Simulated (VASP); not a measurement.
# Sr8Zr5Ti3O24 (P1) in VASP: single point with PBEsol

Aim: the single point of Sr8Zr5Ti3O24 with PBEsol.

All numbers are computed with VASP 6.6.1; they aren't measurements. Logs are shortened: lines on timing, memory, paths and dates and some standing lists are left out, and cuts for length are marked.

## 1. The cell of the first run

The typed cell holds 40 atoms: a = 8.038 Å, b = 8.038 Å, c = 8.038 Å, α = 90.00°, β = 90.00°, γ = 90.00°.

## 2. Single point, PBEsol

INCAR reads:

```
ALGO     = Normal         # electronic algorithm
EDIFF    = 1E-6           # SCF threshold, eV
ENCUT    = 600            # plane-wave cutoff, eV
GGA      = PS             # functional
GGA_COMPAT= F            
ISIF     = 2              # what is computed and relaxed
ISMEAR   = -1             # smearing method
ISYM     = 0            
LASPH    = T              # aspherical terms in the spheres
LCHARG   = T              # write CHGCAR
LELF     = T              # ELF
LREAL    = Auto         
LVHAR    = T            
LWAVE    = F              # write WAVECAR
NBANDS   = 186            # bands
NELM     = 120            # most SCF steps
PREC     = Accurate       # precision mode
SIGMA    = 0.05           # smearing width, eV
```

KPOINTS reads:

```
Automatic mesh
0
Gamma
  1 1 1
  0.25 0.25 0.25
```

POSCAR reads:

```
Sr8Zr5Ti3O24
1.0
    8.0384620322      0.0000000000      0.0000000000
    0.0000000000      8.0384620322      0.0000000000
    0.0000000000      0.0000000000      8.0384620322
Sr Zr Ti O
8 5 3 24
Direct
    0.9904500000      0.9848160000      0.9987890000
    0.9797020000      0.0099210000      0.5071590000
    0.0019580000      0.4956020000      0.9992610000
    0.9820530000      0.5097640000      0.5082510000
    0.5205990000      0.9917370000      0.9980510000
    0.4973920000      0.0068120000      0.5046830000
    0.5177960000      0.4967060000      0.9960270000
    0.5104780000      0.5181700000      0.5018360000
    0.2495770000      0.2506690000      0.2511620000
    0.2509030000      0.2492830000      0.7514910000
    0.2503260000      0.7510600000      0.2493490000
    0.2508720000      0.7495190000      0.7485520000
    0.7494700000      0.2512920000      0.2501060000
    0.7492210000      0.2622650000      0.7493680000
    0.7525960000      0.7519730000      0.2624370000
    0.7503940000      0.7598150000      0.7613120000
    0.2016590000      0.2049230000      0.0001640000
    0.2979040000      0.2952130000      0.5015560000
    0.2653240000      0.8097140000      0.9980840000
    0.2340360000      0.6892730000      0.4987630000
    0.7841000000      0.2626120000      0.9909290000
    0.7157370000      0.2315600000      0.5073980000
    0.7277000000      0.7380630000      0.9911400000
    0.7709130000      0.7575740000      0.4940960000
    0.9980030000      0.2863930000      0.2924240000
    0.9892270000      0.2633820000      0.7123310000
    0.9895800000      0.7206680000      0.2232340000
    0.9895780000      0.7306890000      0.7666920000
    0.5007940000      0.2136600000      0.2100480000
    0.5091970000      0.2298510000      0.7877800000
    0.5090200000      0.7804550000      0.2693700000
    0.5087030000      0.7595960000      0.7235660000
    0.2182950000      0.9995060000      0.3062120000
    0.2332070000      0.9988420000      0.6932290000
    0.2783880000      0.5010190000      0.1930800000
    0.2627920000      0.4994260000      0.8064940000
    0.7801870000      0.9911330000      0.2341050000
    0.7634800000      0.9916140000      0.7606790000
    0.7182210000      0.5079510000      0.2590330000
    0.7328080000      0.4939940000      0.7345570000
```

Potentials or basis: VASP PAW PBE potentials, release 64 (Sr_sv, Zr_sv, Ti_sv, O).

Run with:

```sh
$ cat potpaw_PBE.64/Sr_sv/POTCAR potpaw_PBE.64/Zr_sv/POTCAR potpaw_PBE.64/Ti_sv/POTCAR potpaw_PBE.64/O/POTCAR > POTCAR
$ mpirun -np 1 vasp_std > vasp.out
```

OUTCAR:

```text
EDIFF = 1E-6
   ENCUT = 600
   GGA = PS
   ISIF = 2
   ISMEAR = -1
   ISYM = 0
   LASPH = T
   LREAL = Auto
   NELM = 120
   PREC = Accurate

 ion  position               nearest neighbor table
   1  0.990  0.985  0.999-  17 2.45  37 2.54  19 2.62  38 2.64  28 2.77  21 2.78  27 2.79  23 2.90
                            33 3.08  34 3.14  26 3.21  16 3.26  25 3.38  15 3.41  11 3.46  12 3.46
   2  0.980  0.010  0.507-  33 2.51  34 2.53  26 2.62  24 2.63  38 2.68  37 2.72  22 2.77  25 2.82
                            28 3.07  27 3.26  20 3.29  14 3.37  13 3.39  15 3.39  16 3.41  18 3.44
   3  0.002  0.496  0.999-  27 2.55  21 2.56  36 2.61  28 2.66  35 2.71  17 2.83  25 2.90  23 2.94
                            26 2.97  40 3.03  39 3.09  19 3.30  14 3.42  10 3.45   9 3.46  13 3.47
   4  0.982  0.510  0.508-  20 2.49  25 2.50  26 2.57  24 2.62  40 2.71  28 2.73  27 2.85  39 2.92
                            18 3.07  22 3.10  36 3.29  15 3.33  14 3.35  16 3.41  35 3.48  12 3.48
   5  0.521  0.992  0.998-  29 2.47  19 2.52  30 2.56  23 2.63  38 2.73  31 2.77  37 2.82  32 2.89
                            21 3.04  17 3.08  16 3.24  34 3.37  15 3.42  13 3.44  33 3.47  14 3.48
   6  0.497  0.007  0.505-  22 2.52  34 2.61  31 2.63  32 2.66  33 2.75  18 2.82  29 2.89  30 2.90
                            38 2.97  24 2.98  37 3.15  20 3.32  10 3.41   9 3.46  12 3.47  13 3.49
   7  0.518  0.497  0.996-  35 2.49  36 2.55  23 2.57  39 2.66  40 2.72  30 2.72  21 2.85  29 2.86
                            32 3.04  31 3.17  19 3.23  14 3.31  16 3.40  13 3.40  17 3.46  15 3.52
   8  0.510  0.518  0.502-  18 2.48  39 2.57  40 2.59  20 2.61  32 2.64  31 2.82  22 2.83  24 2.84
                            35 3.11  36 3.16  30 3.26  15 3.32  29 3.39  12 3.43  16 3.44  14 3.45
   9  0.250  0.251  0.251-  29 2.07  25 2.07  35 2.08  18 2.08  33 2.08  17 2.09   3 3.46   6 3.46
                             2 3.56   7 3.57   1 3.61   8 3.62   5 3.64   4 3.64
  10  0.251  0.249  0.751-  36 2.06  17 2.07  34 2.07  18 2.08  30 2.10  26 2.13   6 3.41   3 3.45
                             2 3.51   7 3.52   1 3.59   4 3.59   5 3.59   8 3.61
  11  0.250  0.751  0.249-  33 2.06  20 2.07  35 2.07  19 2.08  31 2.10  27 2.12   1 3.46   8 3.46
                             3 3.50   6 3.52   5 3.54   4 3.57   7 3.60   2 3.65
[... 32 lines left out ...]
  39  0.718  0.508  0.259-  15 1.98  13 2.08   8 2.57   7 2.66   4 2.92   3 3.09
  40  0.733  0.494  0.735-  14 1.87  16 2.15   8 2.59   4 2.71   7 2.72   3 3.03

IMPORTANT INFORMATION: All symmetrisations will be switched off!
NOSYMM: (Re-)initialisation of all symmetry stuff for point group C_1.

----------------------------------------------------------------------------------------

                                     Primitive cell

  volume of cell :     519.4203

  direct lattice vectors                    reciprocal lattice vectors
     8.038462032  0.000000000  0.000000000     0.124401906  0.000000000  0.000000000
     0.000000000  8.038462032  0.000000000     0.000000000  0.124401906  0.000000000
     0.000000000  0.000000000  8.038462032     0.000000000  0.000000000  0.124401906

  length of vectors
     8.038462032  8.038462032  8.038462032     0.124401906  0.124401906  0.124401906

  position of ions in fractional coordinates (direct lattice)
     0.990450000  0.984816000  0.998789000
     0.979702000  0.009921000  0.507159000
     0.001958000  0.495602000  0.999261000
     0.982053000  0.509764000  0.508251000
     0.520599000  0.991737000  0.998051000
     0.497392000  0.006812000  0.504683000
[... 32 lines left out ...]
     0.718221000  0.507951000  0.259033000
     0.732808000  0.493994000  0.734557000

  ion indices of the primitive-cell ions
   primitive index   ion index
                 1           1
                 2           2
                 3           3
                 4           4
                 5           5
                 6           6
[... 32 lines left out ...]
                39          39
                40          40

----------------------------------------------------------------------------------------

 KPOINTS: Automatic mesh

Automatic generation of k-mesh.
 Grid dimensions read from file:
 generate k-points for:    1    1    1

 Generating k-lattice:

  Cartesian coordinates                     Fractional coordinates (reciprocal lattice)
     0.124401906  0.000000000  0.000000000     1.000000000  0.000000000  0.000000000
     0.000000000  0.124401906  0.000000000     0.000000000  1.000000000  0.000000000
     0.000000000  0.000000000  0.124401906     0.000000000  0.000000000  1.000000000

  Length of vectors
     0.124401906  0.124401906  0.124401906

  Shift w.r.t. Gamma in fractional coordinates (k-lattice)
     0.250000000  0.250000000  0.250000000

 Subroutine IBZKPT returns following result:
 ===========================================

 Found      4 irreducible k-points:

 Following reciprocal coordinates:
            Coordinates               Weight
  0.250000  0.250000  0.250000      2.000000
 -0.250000  0.250000  0.250000      2.000000
 -0.250000 -0.250000  0.250000      2.000000
  0.250000 -0.250000  0.250000      2.000000
   k-points           NKPTS =      4   k-points in BZ     NKDIM =      4   number of bands    NBANDS=    186
   number of dos      NEDOS =    301   number of ions     NIONS =     40
   total plane-waves  NPLWV = 262144
   dimension x,y,z NGX =    64 NGY =   64 NGZ =   64
   dimension x,y,z NGXF=   128 NGYF=  128 NGZF=  128
   ions per type =               8   5   3  24
   NGX,Y,Z   is equivalent  to a cutoff of  13.24, 13.24, 13.24 a.u.
   NGXF,Y,Z  is equivalent  to a cutoff of  26.47, 26.47, 26.47 a.u.
 SYSTEM =  unknown system
   PREC   = accura    normal or accurate (medium, high low for compatibility)
   ISTART =      0    job   : 0-new  1-cont  2-samecut
   ICHARG =      2    charge: 1-file 2-atom 10-const
   ISPIN  =      1    spin polarized calculation?
   LNONCOLLINEAR =      F non collinear calculations
   LSORBIT =      F    spin-orbit coupling
   LASPH  =      T    aspherical Exc in radial PAW
   ENCUT  =  600.0 eV  44.10 Ry    6.64 a.u.  16.05 16.05 16.05*2*pi/ulx,y,z
   NELM   =    120;   NELMIN=  2; NELMDL= -5     # of ELM steps
   EDIFF  = 0.1E-05   stopping-criterion for ELM
   LREAL  =      T    real-space projection
   EDIFFG = 0.1E-04   stopping-criterion for IOM
   NSW    =      0    number of steps for IOM
   IBRION =     -1    ionic relax: 0-MD 1-quasi-New 2-CG
   NFREE  =      0    steps in history (QN), initial steepest desc. (CG)
   ISIF   =      2    stress and relaxation
   ISYM   =      0    0-nonsym 1-usesym 2-fastsym
   POTIM  = 0.5000    time-step for ionic-motion
   TEBEG  =    0.0;   TEEND  =   0.0 temperature during run
   PSTRESS=    0.0 pullay stress
   NELECT =     320.0000    total number of electrons
   NUPDOWN=      -1.0000    fix difference up-down
   EMIN   =  10.00;   EMAX   =-10.00  energy-range for DOS
   EFERMI =   0.00;   METHOD = LEGACY
   ISMEAR =    -1;   SIGMA  =   0.05  broadening in eV -4-tet -1-fermi 0-gaus
   EFERMI_NEDOS =   21; number of points for ismear=-14 and -15
   IALGO  =     38    algorithm
   IMIX   =      4    mixing-type and parameters
     AMIX     =   0.40;   BMIX     =  1.00
     AMIX_MAG =   1.60;   BMIX_MAG =  1.00
  volume/ion in A,a.u.               =      12.99        87.63
  Fermi-wavevector in a.u.,A,eV,Ry     =   1.393002  2.632393 26.401502  1.940456
  Thomas-Fermi vector in A             =   2.516691
   LORBIT       =      0    0 simple, 1 ext, 2 COOP (PROOUT), +10 PAW based schemes
   GGA     = PS    functional components
   LHFCALC =     F    Hartree Fock is set to
   AEXX    =    0.0000 exact exchange contribution
   IVDW    =     0    specifies the selected vdW correction
   LEPSILON=     F    determine dielectric tensor
   LRPA    =     F    only Hartree local field effects (RPA)
 non-spin polarized calculation
  energy-cutoff  :      600.00
  volume of cell :      519.42
 maximum number of plane-waves:     17344
   NGX = 33   NGY = 33   NGZ = 33

 number of electron     320.0000004 magnetization

 Free energy of the ion-electron system (eV)
  ---------------------------------------------------
  ext. energy  EPLUGINS =         0.00000000
  ---------------------------------------------------
  free energy    TOTEN  =      -342.69380020 eV

  energy without entropy =     -342.69380020  energy(sigma->0) =     -342.69380020

 E-fermi :   4.8271     XC(G=0): -11.2344

 val. band max:        3.5034919715   @ k =   0.2500  -0.2500   0.2500
 cond. band min:       6.6532195058   @ k =  -0.2500  -0.2500   0.2500
 fundamental gap:      3.1497275343
 Fermi energy:         4.8271281828

 k-point     1 :       0.2500    0.2500    0.2500
  band No.  band energies     occupation
      1     -52.2474      2.00000
      2     -52.2403      2.00000
      3     -52.2222      2.00000
      4     -43.1753      2.00000
      5     -43.0719      2.00000
      6     -43.0370      2.00000
[... 164 lines left out ...]
    171       8.4011      0.00000
    172       8.4996      0.00000

 k-point     2 :      -0.2500    0.2500    0.2500
  band No.  band energies     occupation
      1     -52.2474      2.00000
      2     -52.2403      2.00000
      3     -52.2222      2.00000
      4     -43.1753      2.00000
      5     -43.0719      2.00000
      6     -43.0370      2.00000
[... 164 lines left out ...]
    171       8.4102      0.00000
    172       8.4602      0.00000

 k-point     3 :      -0.2500   -0.2500    0.2500
  band No.  band energies     occupation
      1     -52.2474      2.00000
      2     -52.2403      2.00000
      3     -52.2222      2.00000
      4     -43.1753      2.00000
      5     -43.0719      2.00000
      6     -43.0370      2.00000
[... 164 lines left out ...]
    171       8.3929      0.00000
    172       8.4850      0.00000

 k-point     4 :       0.2500   -0.2500    0.2500
  band No.  band energies     occupation
      1     -52.2474      2.00000
      2     -52.2403      2.00000
      3     -52.2222      2.00000
      4     -43.1753      2.00000
      5     -43.0719      2.00000
      6     -43.0370      2.00000
[... 164 lines left out ...]
    171       8.4281      0.00000
    172       8.4862      0.00000
 [bands above 172 left out]

------------------------ aborting loop because EDIFF is reached ----------------------------------------

  FORCE on cell =-STRESS in cart. coord.  units (eV):
  Direction    XX          YY          ZZ          XY          YZ          ZX
  --------------------------------------------------------------------------------------
  -------------------------------------------------------------------------------------
  Total        1.8697759      1.8042387      0.8343535     -0.0547347      0.8371532     -0.2369157
  in kB        5.7674155      5.5652627      2.5736043     -0.1688318      2.5822402     -0.7307780
  external PRESSURE =       4.6354275 kB  Pullay stress =       0.0000000 kB

 VOLUME and BASIS-vectors are now :
 -----------------------------------------------------------------------------
  energy-cutoff  :      600.00
  volume of cell :      519.42
      direct lattice vectors                 reciprocal lattice vectors
     8.038462032  0.000000000  0.000000000     0.124401906  0.000000000  0.000000000
     0.000000000  8.038462032  0.000000000     0.000000000  0.124401906  0.000000000
     0.000000000  0.000000000  8.038462032     0.000000000  0.000000000  0.124401906

 POSITION                                       TOTAL-FORCE (eV/Angst)
 -----------------------------------------------------------------------------------
      7.96169      7.91641      8.02873         0.003606     -0.006274     -0.033477
      7.87530      0.07975      4.07678        -0.032371     -0.023175      0.015880
      0.01574      3.98388      8.03252        -0.019006     -0.012965      0.018224
      7.89420      4.09772      4.08556         0.002686      0.009093     -0.018924
      4.18482      7.97204      8.02280        -0.012090     -0.018506      0.009869
      3.99827      0.05476      4.05688         0.013148     -0.000971     -0.028638
[... 32 lines left out ...]
      5.77339      4.08314      2.08223        -0.001063      0.004935      0.015589
      5.89065      3.97095      5.90471         0.047843      0.064453      0.017007
 -----------------------------------------------------------------------------------
    total drift:                                0.003777     -0.014639     -0.001164

  FREE ENERGIE OF THE ION-ELECTRON SYSTEM (eV)
  ---------------------------------------------------
  free  energy   TOTEN  =      -342.6938001952 eV

  energy  without entropy=     -342.6938001952  energy(sigma->0) =     -342.69380020
```

Run time: 23 min. Hardware: 1 thread of Oxide Virtual Turin-like, shared host; peak memory 0.74 GiB.

What came out:

```
Free energy            : -342.6938 eV
Pressure               : 0.5 GPa
Largest force          : 0.130 eV/Å
Band gap on the k mesh : 3.15 eV
```

Forces in eV/Å, atoms in the order of the input:
```
Sr   0.004 -0.006 -0.033
Sr  -0.032 -0.023  0.016
Sr  -0.019 -0.013  0.018
Sr   0.003  0.009 -0.019
Sr  -0.012 -0.019  0.010
Sr   0.013 -0.001 -0.029
Sr   0.020  0.004 -0.022
Sr  -0.016 -0.002  0.017
Zr  -0.001 -0.003 -0.005
Zr  -0.026 -0.001 -0.010
Zr  -0.035 -0.013 -0.005
Zr  -0.065 -0.021  0.003
Zr   0.000 -0.032 -0.031
Ti  -0.034 -0.074 -0.030
Ti  -0.064 -0.038 -0.061
Ti  -0.080 -0.077 -0.068
O    0.012  0.018  0.007
O   -0.017 -0.019  0.000
O    0.006 -0.008 -0.009
O    0.027  0.018  0.007
O   -0.002 -0.003  0.018
O    0.009  0.022  0.008
O    0.038  0.028  0.066
O    0.034  0.018  0.036
O   -0.001 -0.025 -0.005
O    0.034  0.020  0.004
O    0.041  0.032  0.007
O    0.052  0.001  0.013
O    0.001  0.036  0.007
O   -0.005 -0.007  0.007
O    0.005 -0.028  0.004
O    0.018  0.022 -0.002
O   -0.003  0.018  0.002
O    0.032  0.007  0.006
O    0.004 -0.008  0.002
O   -0.010  0.001  0.000
O    0.012  0.038  0.012
O    0.011  0.059  0.025
O   -0.001  0.005  0.016
O    0.048  0.064  0.017
```

Caveat: the PAW data sets were made with another functional, which shifts forces and pressure a little; a shifted mesh leaves out Γ, where band edges can lie. A k mesh can miss the band edges.
